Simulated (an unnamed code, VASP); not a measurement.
# SiCF2 (F-SiC-F chair monolayer): VASP beside the unnamed code

One calculation is typed for both programs; each brings its own data sets. How far apart do they land? The cell is taken from a series of runs on this material, whose earlier steps may have relaxed, scaled, displaced or heated it; both programs get it as it stands.

Program: the unnamed code. Level of theory: plane waves, with VASP 6.6.1 beside it; PBE with D3(BJ). Results are calculated unless marked as measured.

## (1) The starting structure

The cell holds 4 atoms: 2 F, 1 C and 1 Si. Cell: a = 3.153 Å, b = 3.153 Å, c = 21.607 Å, α = 90.0°, β = 90.0°, γ = 120.0°. Vacuum lies along c.

Coordinates:

```cif
data_structure
_symmetry_space_group_name_H-M 'P 1'
_symmetry_Int_Tables_number 1
_cell_length_a 3.1535
_cell_length_b 3.1535
_cell_length_c 21.6071
_cell_angle_alpha 90.000
_cell_angle_beta 90.000
_cell_angle_gamma 120.000
_cell_volume 186.08
loop_
_atom_site_label
_atom_site_type_symbol
_atom_site_fract_x
_atom_site_fract_y
_atom_site_fract_z
_atom_site_occupancy
F1 F 0.66667 0.33333 0.41653 1
F2 F 0.33333 0.66667 0.58347 1
C3 C 0.66667 0.33333 0.48291 1
Si4 Si 0.33333 0.66667 0.50930 1
```

## (2) VASP: single point, PBE with D3(BJ)

With cell and atoms fixed, the geometry can't cause a difference; cores, projectors, grids and the points listed under the comparison can.

Lines of VASP's logs that name or quote its potential files are left out.

File INCAR:

```
SYSTEM = SiCF2
PREC = Accurate
ENCUT = 520
EDIFF = 1E-06
NELM = 120
ISMEAR = -1
SIGMA = 0.02585
LREAL = .FALSE.
ALGO = Normal
GGA = PE
IVDW = 12
NBANDS = 17
LORBIT = 11
LWAVE = .FALSE.
LCHARG = .FALSE.
ISIF = 2
LDIPOL = .TRUE.
IDIPOL = 3
DIPOL = 0.5 0.5 0.498
LVHAR = .TRUE.
LASPH = .TRUE.
GGA_COMPAT = .FALSE.
EFERMI = MIDGAP
NELMDL = -8
```

File POSCAR:

```
SiCF2
1.0
    3.1534816846      0.0000000000      0.0000000000
   -1.5767408423      2.7309952492      0.0000000000
    0.0000000000      0.0000000000     21.6071011042
F C Si
2 1 1
Direct
    0.6666666667      0.3333333333      0.4165297305
    0.3333333334      0.6666666666      0.5834702695
    0.6666666667      0.3333333333      0.4829143638
    0.3333333334      0.6666666666      0.5092984438
```

File KPOINTS:

```
Automatic mesh
0
Gamma
18 18 1
0 0 0
```

The projector-augmented-wave data sets are F, C and Si (PBE family, release 64).

Started as:

```bash
> mpirun -np 1 vasp_std
```

Numbers of over 12 decimals in the logs are rounded to 6 here.

The log of the run:

```text
[banner, memory and clock lines left out]
running    1 mpi-ranks, on    1 nodes
 distrk:  each k-point on    1 cores,    1 groups
 distr:  one band on    1 cores,    1 groups

 POSCAR found type information on POSCAR F C Si
 POSCAR found :  3 types and       4 ions
 LDA part: xc-table for (Slater+PW92), standard interpolation
 POSCAR, INCAR and KPOINTS ok, starting setup
 FFT: planning ... GRIDC
 FFT: planning ... GRID_SOFT
 FFT: planning ... GRID
 WAVECAR not read
 entering main loop
       N       E                     dE             d eps       ncg     rms          rms(c)
DAV:   1     0.200291748395E+03    0.20029E+03   -0.92212E+03  1298   0.996E+02
DAV:   2    -0.161236236951E+01   -0.20190E+03   -0.19363E+03  1732   0.243E+02
DAV:   3    -0.247909592897E+02   -0.23179E+02   -0.23107E+02  1524   0.100E+02
DAV:   4    -0.251500827010E+02   -0.35912E+00   -0.35864E+00  1814   0.139E+01
DAV:   5    -0.251538973121E+02   -0.38146E-02   -0.38127E-02  1663   0.137E+00
DAV:   6    -0.251539908084E+02   -0.93496E-04   -0.93472E-04  1880   0.198E-01
DAV:   7    -0.251539938295E+02   -0.30211E-05   -0.30206E-05  1708   0.315E-02
DAV:   8    -0.251539939358E+02   -0.10630E-06   -0.10626E-06  1683   0.551E-03    0.103E+01
DAV:   9    -0.235739203186E+02    0.15801E+01   -0.44058E+00  1731   0.153E+01    0.526E+00
DAV:  10    -0.234811489274E+02    0.92771E-01   -0.32729E-01  1811   0.417E+00    0.195E+00
DAV:  11    -0.234789773184E+02    0.21716E-02   -0.36621E-02  1685   0.167E+00    0.716E-01
DAV:  12    -0.234819669813E+02   -0.29897E-02   -0.79139E-03  1652   0.884E-01    0.115E-01
DAV:  13    -0.234821582526E+02   -0.19127E-03   -0.77194E-04  1748   0.256E-01    0.620E-02
DAV:  14    -0.234823584030E+02   -0.20015E-03   -0.34282E-04  1682   0.181E-01    0.229E-02
DAV:  15    -0.234823934690E+02   -0.35066E-04   -0.44606E-05  1725   0.860E-02    0.975E-03
DAV:  16    -0.234824315053E+02   -0.38036E-04   -0.20126E-05  1780   0.411E-02    0.610E-03
DAV:  17    -0.234824688107E+02   -0.37305E-04   -0.87063E-06  1813   0.293E-02    0.357E-03
DAV:  18    -0.234824947096E+02   -0.25899E-04   -0.25233E-06  1735   0.167E-02    0.167E-03
DAV:  19    -0.234825186318E+02   -0.23922E-04   -0.25013E-06  1782   0.106E-02    0.144E-03
DAV:  20    -0.234825349279E+02   -0.16296E-04   -0.15503E-06  1670   0.823E-03    0.814E-04
DAV:  21    -0.234825393292E+02   -0.44013E-05   -0.17574E-07  1547   0.270E-03    0.635E-04
DAV:  22    -0.234825435680E+02   -0.42388E-05   -0.13121E-07  1451   0.233E-03    0.309E-04
DAV:  23    -0.234825451458E+02   -0.15778E-05   -0.35573E-08  1544   0.126E-03    0.242E-04
DAV:  24    -0.234825459232E+02   -0.77746E-06   -0.13019E-08  1384   0.916E-04
   1 F= -.23850693E+02 E0= -.23850693E+02  d E =-.432111E-18
```

From OUTCAR (step 2):

```text
ion  position               nearest neighbor table
   1  0.667  0.333  0.417-   3 1.43
   2  0.333  0.667  0.583-   4 1.60
   3  0.667  0.333  0.483-   1 1.43   4 1.91   4 1.91   4 1.91
   4  0.333  0.667  0.509-   2 1.60   3 1.91   3 1.91   3 1.91

  LATTYP: Found a hexagonal cell.
 ALAT       =     3.1534816846
 C/A-ratio  =     6.8518238776

 Subroutine GETGRP returns: Found  6 space group operations
 (whereof  6 operations were pure point group operations)

The static configuration has the point symmetry C_3v.

 Found     37 irreducible k-points:

   k-points           NKPTS =     37   k-points in BZ     NKDIM =     37   number of bands    NBANDS=     17

   dimension x,y,z NGX =    24 NGY =   24 NGZ =  162
   dimension x,y,z NGXF=    48 NGYF=   48 NGZF=  324

   ENCUT  =  520.0 eV  38.22 Ry    6.18 a.u.   5.86  5.86 40.17*2*pi/ulx,y,z

   NELECT =      22.0000    total number of electrons

 k-points in reciprocal lattice and weights: Automatic mesh
   0.00000000  0.00000000  0.00000000       0.003
   0.05555556  0.00000000  0.00000000       0.019
   0.11111111  0.00000000  0.00000000       0.019
   0.16666667  0.00000000  0.00000000       0.019
   0.22222222  0.00000000  0.00000000       0.019
   0.27777778  0.00000000  0.00000000       0.019
   0.33333333 -0.00000000  0.00000000       0.019
   0.38888889  0.00000000  0.00000000       0.019
   0.44444444  0.00000000  0.00000000       0.019
[...]
0.33333333  0.27777778  0.00000000       0.037
   0.33333333  0.33333333  0.00000000       0.006

 dipolmoment           0.000000      0.000000      0.004501 electrons x Angstroem

 average (electrostatic) potential at core
       1 -84.6559       2 -84.7046       3 -59.5953       4 -94.0242

 E-fermi :  -4.0645

 k-point     1 :       0.0000    0.0000    0.0000
  band No.  band energies     occupation
    ...
      7      -9.3952      2.00000
      8      -9.0042      2.00000
      9      -9.0042      2.00000
     10      -5.0276      2.00000
     11      -5.0276      2.00000
     12      -3.1014      0.00000
     13       0.7403      0.00000
     14       2.1812      0.00000
     15       2.3557      0.00000
     16       2.3557      0.00000
    ...

 k-point     2 :       0.0556    0.0000    0.0000
  band No.  band energies     occupation
    ...
      7      -9.4169      2.00000
      8      -9.0231      2.00000
      9      -9.0089      2.00000
     10      -5.2161      2.00000
     11      -5.0721      2.00000
     12      -2.9773      0.00000
     13       0.8487      0.00000
     14       2.2104      0.00000
     15       2.2752      0.00000
     16       2.4984      0.00000
    ...

 k-point     3 :       0.1111    0.0000    0.0000
  band No.  band energies     occupation
    ...
      7      -9.4781      2.00000
      8      -9.0777      2.00000
      9      -9.0234      2.00000
     10      -5.6706      2.00000
     11      -5.1926      2.00000
     12      -2.6857      0.00000
     13       1.0683      0.00000
     14       2.0176      0.00000
     15       2.4872      0.00000
     16       2.8066      0.00000
    ...

 Edisp (eV)   -0.36815

  Total      -0.08628    -0.08628     0.60727     0.00000     0.00000     0.00000
  in kB      -0.74284    -0.74284     5.22857     0.00000     0.00000     0.00000
  external pressure =        1.25 kB  Pullay stress =        0.00 kB

  energy-cutoff  :      520.00
  volume of cell :      186.08
      direct lattice vectors                 reciprocal lattice vectors
     3.153481685  0.000000000  0.000000000     0.317109817  0.183083438  0.000000000
    -1.576740842  2.730995249  0.000000000     0.000000000  0.366166876  0.000000000
     0.000000000  0.000000000 21.607101104     0.000000000  0.000000000  0.046281081

 POSITION                                       TOTAL-FORCE (eV/Angst)
 -----------------------------------------------------------------------------------
      1.57674      0.91033      9.00000         0.000000     -0.000000     -0.272127
      0.00000      1.82066     12.60710        -0.000000      0.000000      0.194864
      1.57674      0.91033     10.43438         0.000000     -0.000000      0.257684
      0.00000      1.82066     11.00446         0.000000      0.000000     -0.180421
 -----------------------------------------------------------------------------------
    total drift:                               -0.000001      0.000001      0.000072

  FREE ENERGIE OF THE ION-ELECTRON SYSTEM (eV)
  ---------------------------------------------------
  free  energy   TOTEN  =       -23.8506934626 eV

  energy  without entropy=      -23.8506934626  energy(sigma->0) =      -23.85069346

 vacuum level on the upper side and lower side of the slab         2.624         2.529

 total charge
# of ion       s       p       d       tot
------------------------------------------
    1        1.749   4.319   0.000   6.068
    2        1.747   4.383   0.000   6.131
    3        0.831   1.609   0.000   2.440
    4        0.718   0.949   0.000   1.667
--------------------------------------------------
tot          5.046  11.260   0.000  16.306

[... 3 further parts left out ...]
```

## (3) the unnamed code: single point, PBE with D3(BJ)

The unnamed code runs on its PAW soft_1 files.

The same cell, functional, mesh and smearing now go to the unnamed code, which takes its cutoff from its data sets.

File input.yaml:

```yaml
crystal:
  lattice:
    - [3.1534816846, 0.0, 0.0]
    - [-1.5767408423, 2.7309952492, 0.0]
    - [0.0, 0.0, 21.6071011042]
  atoms:
    - { symbol: F, position: [0.6666666667, 0.3333333333, 0.4165297305] }
    - { symbol: C, position: [0.6666666667, 0.3333333333, 0.4829143638] }
    - { symbol: Si, position: [0.3333333333, 0.6666666667, 0.5092984438] }
    - { symbol: F, position: [0.3333333333, 0.6666666667, 0.5834702695] }
kpoints:
  mp_grid: { grid: [18, 18, 1] }
  band_path:
    path: [[0, 0, 0], [0.5, 0, 0], [0.33333333, 0.33333333, 0], [0, 0, 0]]
    npoints: 16
hamiltonian:
  xc: pbe
  dispersion: d3bj
  pseudopotentials: { kind: paw, paw: { folder: soft_1 } }
scf:
  occupations: { method: fermi_dirac, width: 0.02585 }
  convergence: { dr2_threshold: 1.0e-10 }
efield:
  axis: 3
  dipole_correction: true
  ramp_position: 0.97
  ramp_width: 0.06
  amplitude: 0
output:
  dos: { projected: true, e_range: [-6, 5] }
  write_potential: true
  write_density: true
  volumetric_format: npy
  elf: true
```

Started as:

```bash
> dft run input.yaml --threads 2 --pin off --max-ram 3072MiB --backend cpu --events-out ev --progress --plain --runs-dir out
```

The log of the run:

```text
Engine: dft, aarch64-unknown-linux-gnu
Pseudopotentials: kind: paw
Pseudopotential: F, paw, valence charge 7, recommended cutoff 420 eV (normal), soft_1/F.paw
Pseudopotential: C, paw, valence charge 4, recommended cutoff 420 eV (normal), soft_1/C.paw
Pseudopotential: Si, paw, valence charge 4, recommended cutoff 420 eV (normal), soft_1/Si.paw
Functional definition: PBE
  parameter kappa = 0.804
  parameter beta = 0.066725
  exchange = pbe_x(kappa = kappa, mu = beta*pi^2/3)
  correlation = pbe_c(beta = beta)
Crystal: 4 atoms, lattice volume = 186.083 Å³
Basis set: ecut = 420 eV, 3613 PW (Γ)
Bands: 15, of which v1, the nominal top of the filled ones, is band 11 counted from 1 (10 counted from 0)
Symmetry: 6 space group operations
Space group: P3m1 (ITA 156), of the structure as read, at distance tolerance 5.7e-5 Å
k-points: 37 of 324 (time reversal used)
Non-local potential: F, projectors of the file, l = 0: 2, l = 1: 2, l = 2: 1
Non-local potential: C, projectors of the file, l = 0: 2, l = 1: 2, l = 2: 1
Non-local potential: Si, projectors of the file, l = 0: 2, l = 1: 2, l = 2: 1
PAW form: soft (Blöchl's): semilocal exchange-correlation on the pseudo side does not see the compensation charge
PAW one-centre angular grid: F, 110 points (default); XC on 64 Gauss nodes
PAW one-centre angular grid: C, 110 points (default); XC on 64 Gauss nodes
PAW one-centre angular grid: Si, 110 points (default); XC on 64 Gauss nodes
Initial density: superposition of atomic densities (neutral atoms: chi_scale 0, normalization atom)
Initial wavefunctions: pseudopotential atomic-orbital guess
Functional: x = pbe(κ = 0.804, μ = 0.219515), c = pbe(β = 0.066725)
SCF iter   1: F=—  HF=-2505.172592 eV  |F-HF|=—  |Δ(HF+E_count)|=         —  Δρ=6.15e-2  dr2=5.28e0  ethr=3.10e-3  p=0.000 e·Å  D=3.05e-9 V/Å  ΔV_dip=-0.00 eV  dr2_dipole=1.15e-4  V_vac-E_F(+/−)=7.61/7.61 eV  ⟨swp⟩=9.1  Hψ=4326  notcnv=0
efield: sawtooth ramp at fractional position 0.9700 (set: `efield.ramp_position`, or a place that a band, a saddle search or an elastic batch's reference lends), width 0.0600; the density the first Hamiltonian is built on has a dipole p = 0.000 e·Å; the dipole correction subtracts the counter field D = 3.05e-9 V/Å, which shifts the + side's vacuum level by -0.00 eV against the − side's; the planar-averaged density in the ramp window peaks in size at 1.2e-7 e/Å³
preconditioner: auto → none  [insulator: Δε(μ)=3.001 eV  Ē_g=12.833 eV  σ=0.026 eV  W_gap=1.00  n_scr=12 (ndim 8)  ℏωp=11.5 eV  f_vac=0.712  D(μ)=0.00/eV (n_scr^D=0)  ε∞_Penn≈1.8]
SCF iter   2: F=—  HF=-2503.731905 eV  |F-HF|=—  |Δ(HF+E_count)|=    1.44e0  Δρ=2.73e-2  dr2=6.35e-1  ethr=3.10e-3  p=-0.008 e·Å  D=-7.49e-3 V/Å  ΔV_dip=0.16 eV  dr2_dipole=2.16e-5  V_vac-E_F(+/−)=6.89/6.73 eV  ⟨swp⟩=4.4  Hψ=1838  notcnv=0
SCF iter   3: F=—  HF=-2503.599592 eV  |F-HF|=—  |Δ(HF+E_count)|=   1.32e-1  Δρ=1.09e-2  dr2=1.34e-1  ethr=2.89e-3  p=-0.005 e·Å  D=-4.67e-3 V/Å  ΔV_dip=0.10 eV  dr2_dipole=8.56e-6  V_vac-E_F(+/−)=6.58/6.48 eV  ⟨swp⟩=2.9  Hψ=1234  notcnv=0
SCF iter   4: F=—  HF=-2503.590567 eV  |F-HF|=—  |Δ(HF+E_count)|=   9.03e-3  Δρ=6.10e-3  dr2=4.53e-2  ethr=6.11e-4  p=-0.002 e·Å  D=-1.53e-3 V/Å  ΔV_dip=0.03 eV  dr2_dipole=2.97e-5  V_vac-E_F(+/−)=6.74/6.71 eV  ⟨swp⟩=3.1  Hψ=1152  notcnv=0
SCF iter   5: F=—  HF=-2503.582119 eV  |F-HF|=—  |Δ(HF+E_count)|=   8.45e-3  Δρ=1.34e-3  dr2=1.86e-3  ethr=2.06e-4  p=-0.004 e·Å  D=-4.09e-3 V/Å  ΔV_dip=0.09 eV  dr2_dipole=1.40e-5  V_vac-E_F(+/−)=6.62/6.53 eV  ⟨swp⟩=3.5  Hψ=1200  notcnv=0
SCF iter   6: F=—  HF=-2503.582275 eV  |F-HF|=—  |Δ(HF+E_count)|=   1.57e-4  Δρ=4.74e-4  dr2=4.66e-4  ethr=8.46e-6  p=-0.002 e·Å  D=-1.46e-3 V/Å  ΔV_dip=0.03 eV  dr2_dipole=5.32e-5  V_vac-E_F(+/−)=6.56/6.52 eV  ⟨swp⟩=2.9  Hψ=1093  notcnv=0
SCF iter   7: F=—  HF=-2503.582217 eV  |F-HF|=—  |Δ(HF+E_count)|=   5.83e-5  Δρ=1.55e-4  dr2=2.54e-5  ethr=2.12e-6  p=-0.004 e·Å  D=-3.95e-3 V/Å  ΔV_dip=0.09 eV  dr2_dipole=9.52e-7  V_vac-E_F(+/−)=6.59/6.50 eV  ⟨swp⟩=2.8  Hψ=882  notcnv=0
SCF iter   8: F=—  HF=-2503.582227 eV  |F-HF|=—  |Δ(HF+E_count)|=   9.42e-6  Δρ=5.17e-5  dr2=1.76e-6  ethr=1.15e-7  p=-0.004 e·Å  D=-3.62e-3 V/Å  ΔV_dip=0.08 eV  dr2_dipole=1.86e-11  V_vac-E_F(+/−)=6.58/6.50 eV  ⟨swp⟩=2.0  Hψ=904  notcnv=0
SCF iter   9: F=—  HF=-2503.582185 eV  |F-HF|=—  |Δ(HF+E_count)|=   4.15e-5  Δρ=9.79e-6  dr2=6.13e-8  ethr=8.01e-9  p=-0.004 e·Å  D=-3.59e-3 V/Å  ΔV_dip=0.08 eV  dr2_dipole=4.42e-11  V_vac-E_F(+/−)=6.58/6.51 eV  ⟨swp⟩=2.1  Hψ=929  notcnv=0
SCF iter  10: F=—  HF=-2503.582185 eV  |F-HF|=—  |Δ(HF+E_count)|=   1.16e-7  Δρ=1.27e-6  dr2=1.55e-9  ethr=2.79e-10  p=-0.004 e·Å  D=-3.60e-3 V/Å  ΔV_dip=0.08 eV  dr2_dipole=4.97e-11  V_vac-E_F(+/−)=6.58/6.51 eV  ⟨swp⟩=2.0  Hψ=926  notcnv=0
SCF iter  11: F=-2503.582185 eV  HF=-2503.582185 eV  |F-HF|=8.73e-11  |Δ(HF+E_count)|=   1.98e-9  Δρ=2.98e-7  dr2=6.54e-11  ethr=1.00e-12  p=-0.004 e·Å  D=-3.59e-3 V/Å  ΔV_dip=0.08 eV  dr2_dipole=1.65e-13  V_vac-E_F(+/−)=6.58/6.51 eV  ⟨swp⟩=3.5  Hψ=2526  notcnv=0
SCF 1 converged in 11 iterations: F = -2503.582185 eV  dr2 = 6.54e-11
  greatest PAW one-centre occupation: 0.932 electrons in one spin orbital (limit 2), on the F atom at site 3 (counted from 0), in its partial waves of l = 0
NSCF: frozen V_eff on 49 k-points
efield: sawtooth ramp at fractional position 0.9700 (kept from the solve that this one continues, or follows in the run), width 0.0600; the density the first Hamiltonian is built on has a dipole p = -0.004 e·Å; the dipole correction subtracts the counter field D = -3.59e-3 V/Å, which shifts the + side's vacuum level by +0.08 eV against the − side's; the planar-averaged density in the ramp window peaks in size at 5.6e-6 e/Å³
WARN: The output density's exchange-correlation potential varies sharply where the density is thin. Do not read a vacuum level from v_tot or v_xc, or from such a field of the output density. On a cell that repeats whose density bears no net charge and no dipole along the vacuum's axis use v_es (v_loc + v_h of the components); under efield.dipole_correction with no amplitude use v_es + v_field, which holds any externa [...]
SCF converged after 11 iterations
Free energy (F): -2503.582185 eV
Harris-Foulkes:  -2503.582185 eV  (|F-HF|=8.73e-11)
Internal energy: -2503.582185 eV  (E = F + TS)
E sigma→0 (E₀):  -2503.582185 eV
Fermi energy:    -3.560375 eV
Dipole field:    D = -0.003593 V/Å  (p = -0.003695 e·Å, saw-weighted, corrected)
Work function:   Φ+ = 6.5828 eV   Φ− = 6.5053 eV
Levels:          The Fermi level and band energies are counted from a zero that moves with the ramp; work functions are not
--- Per-component energies (eV) ---
  E_band       = -293.328794
  E_kinetic    = 524.861051
  E_local      = -12009.362473  (includes V_loc(G=0)·N_el)
  E_nonlocal   = 219.036882
  E_hartree    = 5714.661345
  E_xc         = -257.321352
  E_vxc        = -303.000097  (∫ρ·V_xc dr)
  E_paw        = -1020.781376  (= ΣΔE_a)
  E_vpaw       = -154.186156  (= ΣTr[D̂ρ^β])
  E_aug_tail   = 0.001436  (compensation charges beyond the density's cutoff)
  E_efield     = 0.000007  (sawtooth field / dipole correction)
  E_vefield    = -0.002405  (∫n·V_field dr)
  E_ewald      = 4325.690463
  E_disp       = -0.368168  (pairwise vdW)
  E_smearing   = -0.000000  (= −TS)
  E_closure    = -0.000000  (closes the sum)
  Σ components = -2503.582185   (vs F -2503.582185, Δ=0.00e0)
--- Band table (eV; the first three rows and the last of 37) ---
  k-point 0: bands = [... 7 lower, -8.5619, -8.5619, -4.5452, -4.5452, -2.6035, 1.2003, 2.5827, 2.8444]
  k-point 1: bands = [... 7 lower, -8.5808, -8.5666, -4.7349, -4.5901, -2.4795, 1.3087, 2.6399, 2.7278]
  k-point 2: bands = [... 7 lower, -8.6352, -8.5810, -5.1926, -4.7116, -2.1881, 1.5317, 2.4895, 2.8935]
  k-point 36: bands = [... 7 lower, -9.3489, -8.7374, -7.3928, -7.0013, 1.7260, 2.5942, 3.0762, 4.6005]
```

Elapsed: 10 s, on 2 threads of Arm Neoverse V1, shared host; peak memory 0.43 GiB.

Reading the cycles: dr2 is the Hartree energy of the density residual (eV), the measure of convergence; HF is the Harris–Foulkes estimate of the energy, which meets the free energy F at convergence.

## (4) Side by side

Known differences besides the potentials themselves: the cutoff is 420 eV in the unnamed code and 520 eV in VASP. Total energies have different zeros and are not compared.

The two programs side by side:

| quantity | unnamed code | VASP | difference |
| --- | --- | --- | --- |
| gap on the k mesh (eV) | 1.942 | 1.926 | +0.015 |

A gap on the mesh is an upper bound, since the band edges may lie between its points. Where the cell holds vacuum, a pressure given here is an average over it and none of the material.

## (5) Results

```yaml
difference_in_gap_on_the_k_mesh_single_point_pbe_with_d3_bj: 0.015 eV
```

What this shows: The difference in gap on the k mesh is 0.015 eV (single point, PBE with D3(BJ)), within the 0.08 eV picked in this series as the mark of a large difference. Such differences can come from data sets, numerical settings and the points named under the comparisons, not from the functional's error against experiment.

[Lines on the potential files, build, host, timing and source positions are cut from VASP's logs without a mark.]

[Logs are printed without paths, hosts, clocks, repeated set-up lines and the standing remarks that a program may print on its own settings, such as how far it seeks lower states.]

[Hosts, paths, dates, database ids (printed as entryN), source tags and the programs' standing remarks are cut or masked in the printed files.]

[VASP runs that did not converge can be left out without a line of their own.]
